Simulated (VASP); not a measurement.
Output of a VASP run:

OSZICAR:
```
       N       E                     dE             d eps       ncg     rms          rms(c)
DAV:   1     0.145388395332E+03    0.14539E+03   -0.10203E+04  1056   0.915E+02
DAV:   2    -0.746355117267E+01   -0.15285E+03   -0.15023E+03  1068   0.278E+02
DAV:   3    -0.155888795081E+02   -0.81253E+01   -0.80027E+01   948   0.609E+01
DAV:   4    -0.157228293840E+02   -0.13395E+00   -0.13251E+00  1200   0.745E+00
DAV:   5    -0.157243368612E+02   -0.15075E-02   -0.15038E-02  1004   0.693E-01    0.103E+01
DAV:   6    -0.155699685664E+02    0.15437E+00   -0.79273E+00   982   0.220E+01    0.626E+00
DAV:   7    -0.155727609202E+02   -0.27924E-02   -0.89888E-01   992   0.942E+00    0.308E+00
DAV:   8    -0.156109777484E+02   -0.38217E-01   -0.17554E-01  1052   0.310E+00    0.158E+00
DAV:   9    -0.156096714513E+02    0.13063E-02   -0.32818E-02   954   0.158E+00    0.563E-01
DAV:  10    -0.156115349172E+02   -0.18635E-02   -0.39916E-03  1076   0.449E-01    0.141E-01
DAV:  11    -0.156120171804E+02   -0.48226E-03   -0.51182E-04   990   0.141E-01    0.529E-02
DAV:  12    -0.156121446716E+02   -0.12749E-03   -0.17613E-04   958   0.939E-02    0.204E-02
DAV:  13    -0.156121635015E+02   -0.18830E-04   -0.12333E-05  1046   0.261E-02    0.118E-02
DAV:  14    -0.156121783224E+02   -0.14821E-04   -0.10572E-05   972   0.207E-02    0.785E-03
DAV:  15    -0.156121816154E+02   -0.32930E-05   -0.30839E-06   950   0.971E-03    0.269E-03
DAV:  16    -0.156121819450E+02   -0.32961E-06   -0.35404E-07   566   0.367E-03
   1 F= -.15612182E+02 E0= -.15612182E+02  d E =-.110025E-10  mag=     3.0000
```

File OUTCAR:
```
------------------------ aborting loop because EDIFF is reached ----------------------------------------
  FORCE on cell =-STRESS in cart. coord.  units (eV):
  Direction    XX          YY          ZZ          XY          YZ          ZX
  --------------------------------------------------------------------------------------
  Total       -1.7610157     -1.7610151     -1.5936655     -0.0000003      0.0000000      0.0000000
  in kB      -34.0913687    -34.0913564    -30.8516488     -0.0000051      0.0000000      0.0000000
  external PRESSURE =     -33.0114580 kB  Pullay stress =       0.0000000 kB
  volume of cell :       82.76
      direct lattice vectors                 reciprocal lattice vectors
     3.848031000  0.000000000  0.000000000     0.259873166  0.150037831  0.000000000
    -1.924015000  3.332492000  0.000000000     0.000000000  0.300075739  0.000000000
     0.000000000  0.000000000  6.453892000     0.000000000  0.000000000  0.154945264
 POSITION                                       TOTAL-FORCE (eV/Angst)
 -----------------------------------------------------------------------------------
      0.00000      0.00000      0.00000         0.000000      0.000000      0.000000
     -0.00000      2.22166      1.47536         0.000000      0.000000     -0.511987
      1.92402      1.11083      4.97853        -0.000000      0.000000      0.511987
 -----------------------------------------------------------------------------------
    total drift:                               -0.000000     -0.000000      0.000000
  FREE ENERGIE OF THE ION-ELECTRON SYSTEM (eV)
  ---------------------------------------------------
  free  energy   TOTEN  =       -15.6121819450 eV

  energy  without entropy=      -15.6121819450  energy(sigma->0) =      -15.61218195

 total charge

# of ion       s       p       d       tot
------------------------------------------
    1        2.154   6.091   3.076  11.321
    2        1.600   3.225   0.023   4.847
    3        1.600   3.225   0.023   4.847
--------------------------------------------------
tot          5.354  12.540   3.121  21.015

 magnetization (x)

# of ion       s       p       d       tot
------------------------------------------
    1        0.030   0.018   2.603   2.652
    2       -0.002  -0.045   0.012  -0.035
    3       -0.002  -0.045   0.012  -0.035
--------------------------------------------------
tot          0.026  -0.072   2.627   2.582
```
(Selected blocks of OUTCAR.)

**POSCAR**
```
VBr2
1
    3.8480310000     0.0000000000     0.0000000000
   -1.9240150000     3.3324920000     0.0000000000
    0.0000000000     0.0000000000     6.4538920000
V Br
1 2
Direct
  0.0000000000   0.0000000000   0.0000000000
  0.3333330000   0.6666670000   0.2286000000
  0.6666670000   0.3333330000   0.7714000000
```

**Question.** Write an INCAR and KPOINTS that could have produced this output.

**Answer.** Several could match; the one computed here: the input of the run itself, PBEsol GGA, plane waves, VASP's PBE PAW potentials (set 64).

**KPOINTS**
```
Regular mesh
0
gamma
  5 5 3
0 0 0
```

INCAR:
```
ALGO=Normal
EDIFF=1E-6
ENCUT=300
GGA=PS
ISIF=2
ISMEAR=-1
ISPIN=2
LASPH=.True.
LCHARG=.False.
LMAXMIX=4
LORBIT=11
LREAL=.False.
LWAVE=.False.
NELM=100
PREC=Accurate
SIGMA=0.02
SYSTEM=VBr2
```

POTCAR, in this order: V_sv Br (PBE.64 set). Program: vasp_std. The INCAR's line for the spin-polarised start is left out here.

At this cut-off the stress carries a Pulay error, which pulls relaxed volumes low. The run has a spin-polarised start. Other spin orders were not tried in this run.

The structure comes from a computed database's VBr2 entry (P-3m1), with its cell scaled, so the forces and stress aren't those of the entry's own cell; how it stands against other phases isn't given here. The cell was not relaxed at this level.
